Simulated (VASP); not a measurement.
Ga2PN:

```xyz
4
Lattice="3.1984 -1.8517 0.0000 3.1984 1.8517 0.0000 -0.0259 0.0000 6.0898" Properties=species:S:1:pos:R:3 pbc="T T T"
Ga    2.1185    0.0000    2.7756
Ga    4.2636    0.0000    0.0878
P     2.1273    0.0000    0.4882
N     4.2536    0.0000    3.8929
```

The cell was built by a generator and needn't be a form met in nature.

```yaml
Program: VASP 6.6.1
Task: relaxation of cell and atoms
Functional: PBE
Potentials_or_basis: VASP PAW PBE potentials, release 64 (Ga_d, P, N)
Cutoff: 520 eV
k_mesh: 5 × 5 × 3
Occupations: gaussian, width 0.15 eV
Spin: no spin polarisation
```

At the start: pressure -1.2 GPa; volume 18.03 Å³/atom.

Problem. How do energy, volume and symmetry change on relaxing?

Solution. Over 14 steps the energy falls by 596.3 meV/atom and the volume is 16.05 Å³/atom (-11.0 %); space group P3m1 (No. 156, to 0.05 Å).

The path:
| step | energy change (eV) | largest force (eV/Å) | pressure (GPa) | volume (Å³) |
| --- | --- | --- | --- | --- |
| 1 | 0.0000 | 4.8899 | -1.24 | 72.14 |
| 2 | -1.6881 | 2.2849 | -4.38 | 70.54 |
| 3 | -1.9051 | 0.7204 | -3.74 | 69.52 |
| 4 | -2.2503 | 0.9850 | 0.53 | 64.55 |
| 5 | -2.2521 | 1.0700 | 1.75 | 64.21 |
| 6 | -2.3485 | 0.5865 | -1.32 | 65.57 |
| 7 | -2.3543 | 0.6351 | -1.99 | 66.01 |
| 8 | -2.3835 | 0.2352 | 0.41 | 64.23 |
| 9 | -2.3846 | 0.1707 | -0.57 | 64.49 |
| 10 | -2.3844 | 0.2255 | 1.02 | 64.40 |
| 11 | -2.3845 | 0.1687 | -0.54 | 64.46 |
| 12 | -2.3848 | 0.0643 | 1.98 | 64.09 |
| 13 | -2.3853 | 0.1083 | 0.13 | 64.25 |
| 14 | -2.3853 | 0.0674 | 0.47 | 64.21 |

Final structure:
```yaml
crystal:
  lattice:
    - [3.07439, -1.77516, 0.00744]
    - [3.07439, 1.77516, 0.00744]
    - [-0.01241, 0.00000, 5.88305]
  atoms:
    - { symbol: Ga, position: [0.33355, 0.33355, 0.51741] }
    - { symbol: Ga, position: [0.66649, 0.66649, 0.94711] }
    - { symbol: P, position: [0.33311, 0.33311, 0.11415] }
    - { symbol: N, position: [0.66684, 0.66684, 0.61093] }
```

Caveat: the k mesh is coarse (spacing up to 0.39 Å⁻¹), so the values aren't converged; the relaxation stopped at a loose force limit of 0.08 eV/Å, so its end isn't a converged minimum.

Cost: the PBE cell relaxation behind this (4 atoms in its input) took 58 s of wall time on 2 MPI ranks of Intel Xeon Platinum 8375C (Ice Lake). The command was `mpirun -np 2 vasp_std > vasp.out`. The host was shared with other jobs, which can slow a run.
